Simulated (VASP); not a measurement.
Output of a VASP run:

OUTCAR:
```
 ion  position               nearest neighbor table
   1  0.327  0.656  0.248-   2 3.40   2 3.41   2 3.44   2 3.45   2 3.47   2 3.51
   2  0.673  0.344  0.752-   1 3.40   1 3.41   1 3.44   1 3.45   1 3.47   1 3.51
  LATTYP: Found a hexagonal cell.
 ALAT       =     3.5885000000
 C/A-ratio  =     1.5346161349
 Subroutine PRICEL returns:
 Original cell was already a primitive cell.
 Subroutine GETGRP returns: Found  2 space group operations
The static configuration has the point symmetry S_2 .
The dynamic configuration has the point symmetry S_2 .
The overall configuration has the point symmetry S_2 .
 Subroutine INISYM returns: Found  2 space group operations
 Subroutine IBZKPT returns following result:
 Found     42 irreducible k-points:

 Following reciprocal coordinates:
            Coordinates               Weight
  0.166667  0.166667  0.166667      2.000000
 -0.166667  0.333333  0.166667      2.000000
 -0.333333  0.166667  0.166667      2.000000
 -0.166667 -0.166667  0.166667      2.000000
  0.166667 -0.333333  0.166667      2.000000
  0.333333 -0.166667  0.166667      2.000000
  0.500000  0.166667  0.166667      2.000000
 -0.166667 -0.333333  0.166667      2.000000
  0.333333  0.500000  0.166667      2.000000
  0.500000 -0.166667  0.166667      2.000000
  0.166667  0.333333  0.166667      2.000000
 -0.333333  0.500000  0.166667      2.000000
  0.500000 -0.333333 -0.166667      2.000000
  0.166667  0.500000 -0.166667      2.000000
 -0.333333 -0.166667 -0.166667      2.000000
  0.500000  0.333333 -0.166667      2.000000
 -0.166667  0.500000 -0.166667      2.000000
  0.333333  0.166667 -0.166667      2.000000
 -0.166667  0.166667  0.166667      2.000000
 -0.166667  0.000000  0.166667      2.000000
  0.000000 -0.166667  0.166667      2.000000
  0.166667 -0.166667  0.166667      2.000000
  0.166667 -0.000000  0.166667      2.000000
  0.000000  0.166667  0.166667      2.000000
  0.500000  0.500000  0.166667      2.000000
  0.500000  0.000000  0.166667      2.000000
  0.000000  0.500000  0.166667      2.000000
  0.166667  0.166667  0.500000      2.000000
 -0.166667  0.333333  0.500000      2.000000
 -0.333333  0.166667  0.500000      2.000000
  0.500000  0.166667  0.500000      2.000000
 -0.166667 -0.333333  0.500000      2.000000
  0.333333  0.500000  0.500000      2.000000
  0.500000 -0.333333  0.500000      2.000000
  0.166667  0.500000  0.500000      2.000000
 -0.333333 -0.166667  0.500000      2.000000
 -0.166667  0.166667  0.500000      2.000000
 -0.166667  0.000000  0.500000      2.000000
  0.000000 -0.166667  0.500000      2.000000
  0.500000  0.500000  0.500000      1.000000
   k-points           NKPTS =     42   k-points in BZ     NKDIM =     42   number of bands    NBANDS=     29
   number of dos      NEDOS =    301   number of ions     NIONS =      2
   total plane-waves  NPLWV =   6144
   dimension x,y,z NGX =    16 NGY =   16 NGZ =   24
   dimension x,y,z NGXF=    32 NGYF=   32 NGZF=   48
   ions per type =               2
   PREC   = accura    normal or accurate (medium, high low for compatibility)
   ISTART =      0    job   : 0-new  1-cont  2-samecut
   ICHARG =      2    charge: 1-file 2-atom 10-const
   ISPIN  =      2    spin polarized calculation?
   LNONCOLLINEAR =      F non collinear calculations
   LSORBIT =      F    spin-orbit coupling
   INIWAV =      1    electr: 0-lowe 1-rand  2-diag
   ENCUT  =  180.0 eV  13.23 Ry    3.64 a.u.   3.93  3.93  6.02*2*pi/ulx,y,z
   NELM   =    100;   NELMIN=  2; NELMDL= -5     # of ELM steps
   EDIFF  = 0.1E-02   stopping-criterion for ELM
   LREAL  =      F    real-space projection
   NLSPLINE    = F    spline interpolate recip. space projectors
   LMAXMIX     =    6 max onsite mixed and CHGCAR
   VOSKOWN=      0    Vosko Wilk Nusair interpolation
   EDIFFG = 0.1E-01   stopping-criterion for IOM
   NSW    =      0    number of steps for IOM
...
```

File OSZICAR:
```
...
DAV:  17    -0.740332842324E+01   -0.29927E+00   -0.43775E-02  5745   0.169E+00    0.364E+01
DAV:  18    -0.772971489562E+01   -0.32639E+00   -0.64125E-02  6218   0.179E+00    0.371E+01
DAV:  19    -0.763456461264E+01    0.95150E-01   -0.13875E-02  4670   0.777E-01    0.358E+01
DAV:  20    -0.757422209041E+01    0.60343E-01   -0.50090E-03  3991   0.646E-01    0.351E+01
DAV:  21    -0.764788749637E+01   -0.73665E-01   -0.18156E-02  3546   0.105E+00    0.359E+01
DAV:  22    -0.768653421518E+01   -0.38647E-01   -0.68837E-03  3383   0.758E-01    0.358E+01
DAV:  23    -0.756690215048E+01    0.11963E+00   -0.67030E-02  4840   0.178E+00    0.327E+01
DAV:  24    -0.769701694693E+01   -0.13011E+00   -0.10294E-02  4513   0.952E-01    0.339E+01
DAV:  25    -0.760204280291E+01    0.94974E-01   -0.70013E-03  3761   0.669E-01    0.333E+01
DAV:  26    -0.744005341969E+01    0.16199E+00   -0.20464E-02  5145   0.117E+00    0.320E+01
DAV:  27    -0.739998134363E+01    0.40072E-01   -0.72460E-03  4688   0.600E-01    0.308E+01
DAV:  28    -0.741147457810E+01   -0.11493E-01   -0.11546E-03  3401   0.266E-01    0.306E+01
DAV:  29    -0.739412670244E+01    0.17348E-01   -0.73981E-04  2746   0.243E-01    0.305E+01
DAV:  30    -0.740909983122E+01   -0.14973E-01   -0.68603E-03  3630   0.598E-01    0.285E+01
DAV:  31    -0.745598961976E+01   -0.46890E-01   -0.81936E-03  4842   0.788E-01    0.261E+01
DAV:  32    -0.750522769386E+01   -0.49238E-01   -0.45368E-03  4107   0.605E-01    0.243E+01
DAV:  33    -0.749776146167E+01    0.74662E-02   -0.14522E-03  2741   0.332E-01    0.240E+01
DAV:  34    -0.757985774694E+01   -0.82096E-01   -0.45380E-03  3551   0.612E-01    0.229E+01
DAV:  35    -0.758881608976E+01   -0.89583E-02   -0.15623E-02  4615   0.870E-01    0.194E+01
DAV:  36    -0.755204000904E+01    0.36776E-01   -0.32359E-02  5297   0.119E+00    0.148E+01
DAV:  37    -0.755501118729E+01   -0.29712E-02   -0.39012E-03  4370   0.480E-01    0.148E+01
DAV:  38    -0.758834363164E+01   -0.33332E-01   -0.23585E-03  2581   0.382E-01    0.140E+01
DAV:  39    -0.763053686353E+01   -0.42193E-01   -0.41385E-03  3296   0.586E-01    0.136E+01
DAV:  40    -0.763187090344E+01   -0.13340E-02   -0.73156E-04  2627   0.185E-01    0.134E+01
DAV:  41    -0.766762931612E+01   -0.35758E-01   -0.17059E-03  2539   0.345E-01    0.133E+01
DAV:  42    -0.767441190314E+01   -0.67826E-02   -0.18851E-03  3316   0.363E-01    0.121E+01
DAV:  43    -0.765907624471E+01    0.15336E-01   -0.15278E-03  2591   0.335E-01    0.113E+01
DAV:  44    -0.766813169635E+01   -0.90555E-02   -0.16465E-03  2599   0.289E-01    0.110E+01
DAV:  45    -0.766203369114E+01    0.60980E-02   -0.70536E-04  2501   0.206E-01    0.107E+01
DAV:  46    -0.765902875961E+01    0.30049E-02   -0.18567E-03  2486   0.290E-01    0.106E+01
DAV:  47    -0.765446580611E+01    0.45630E-02   -0.53337E-04  2466   0.132E-01    0.108E+01
DAV:  48    -0.765918260460E+01   -0.47168E-02   -0.15986E-03  2592   0.295E-01    0.101E+01
DAV:  49    -0.766134056794E+01   -0.21580E-02   -0.24691E-04  2466   0.139E-01    0.999E+00
DAV:  50    -0.766311174886E+01   -0.17712E-02   -0.41642E-04  2466   0.138E-01    0.961E+00
DAV:  51    -0.771380525607E+01   -0.50694E-01   -0.10329E-01  5457   0.226E+00    0.695E+00
DAV:  52    -0.771585242713E+01   -0.20472E-02   -0.12167E-02  4797   0.907E-01    0.610E+00
DAV:  53    -0.771334575393E+01    0.25067E-02   -0.11520E-03  2761   0.261E-01    0.588E+00
DAV:  54    -0.771188358787E+01    0.14622E-02   -0.40044E-04  2466   0.141E-01    0.575E+00
DAV:  55    -0.771170579490E+01    0.17779E-03   -0.70201E-04  2466   0.197E-01
   1 F= -.77117058E+01 E0= -.75414583E+01  d E =-.340495E+00  mag=    -4.6291
```

### OUTCAR
```
------------------------ aborting loop because EDIFF is reached ----------------------------------------
  FORCE on cell =-STRESS in cart. coord.  units (eV):
  Direction    XX          YY          ZZ          XY          YZ          ZX
  --------------------------------------------------------------------------------------
  Total      -76.1815208    -76.4131847    -74.0300629     -0.1350476      0.0246782     -0.0215935
  in kB    -1987.4261485  -1993.4698056  -1931.2988410     -3.5231275      0.6438050     -0.5633321
  external PRESSURE =   -1970.7315984 kB  Pullay stress =       0.0000000 kB
  volume of cell :       61.41
      direct lattice vectors                 reciprocal lattice vectors
     3.588500000  0.000000000  0.000000000     0.278667967  0.160889034  0.000000000
    -1.794250000  3.107732000  0.000000000     0.000000000  0.321778068  0.000000000
     0.000000000  0.000000000  5.506970000     0.000000000  0.000000000  0.181588060
 POSITION                                       TOTAL-FORCE (eV/Angst)
 -----------------------------------------------------------------------------------
     -0.00125      2.03721      1.36412         0.002496      0.041914      0.081657
      1.79550      1.07052      4.14285        -0.002496     -0.041914     -0.081657
 -----------------------------------------------------------------------------------
    total drift:                               -0.000000     -0.000000      0.000000
  FREE ENERGIE OF THE ION-ELECTRON SYSTEM (eV)
  ---------------------------------------------------
  free  energy   TOTEN  =        -7.7117057949 eV

  energy  without entropy=       -7.3712107469  energy(sigma->0) =       -7.54145827

 total charge

# of ion       s       p       d       f       tot
--------------------------------------------------
    1        2.095   6.416   0.608  11.308  20.427
    2        2.095   6.416   0.608  11.308  20.427
--------------------------------------------------
tot          4.190  12.833   1.216  22.616  40.855

 magnetization (x)

# of ion       s       p       d       f       tot
--------------------------------------------------
    1       -0.000   0.017   0.026  -2.473  -2.430
    2       -0.000   0.017   0.026  -2.473  -2.430
--------------------------------------------------
tot         -0.001   0.035   0.053  -4.946  -4.859
```
(Selected blocks of OUTCAR.)

**POSCAR**
```
Er
1
    3.5885000000     0.0000000000     0.0000000000
   -1.7942500000     3.1077320000     0.0000000000
    0.0000000000     0.0000000000     5.5069700000
Er
2
Direct
  0.3274170000   0.6555290000   0.2477080000
  0.6725830000   0.3444710000   0.7522920000
```

Task: Write an INCAR and KPOINTS that could have produced this output.

Result: Several could match; the one computed here: the input of the run itself, PBEsol GGA, plane waves, VASP's PBE PAW potentials (set 64).

INCAR:
```
SYSTEM  =  Er
PREC  =  Accurate; ENCUT  =  180; LREAL  =  .FALSE.
LASPH  =  .TRUE.
EDIFF  =  1E-03; NELM  =  100; ALGO  =  Normal
LMAXMIX  =  6
ISMEAR  =  0; SIGMA  =  0.136
GGA  =  PS
ISPIN  =  2
ISIF  =  2
LWAVE  =  .FALSE.; LCHARG  =  .FALSE.; LORBIT  =  11
```

File KPOINTS:
```
K-points
0
Gamma
 3 3 3
0.5 0.5 0.5
```

POTCAR, in this order: Er (PBE.64 set). Program: vasp_std. The INCAR's line for the spin-polarised start is left out here.

At this cut-off the stress carries a Pulay error, which pulls relaxed volumes low.  The run has a spin-polarised start.

The structure comes from a computed database's Er entry; how it stands against other phases isn't given here. The cell was not relaxed at this level, atoms are displaced from their ideal sites. The k-mesh is coarse (spacing up to 0.67 per Å, 2π included), so the numbers may not be converged in it. The run is one of a series of settings (EDIFF = 1E-03, ENCUT = 180, KPOINTS 3×3×3 Γ-centred mesh shifted by (0.5, 0.5, 0.5) against the base run), some of them coarse on purpose.
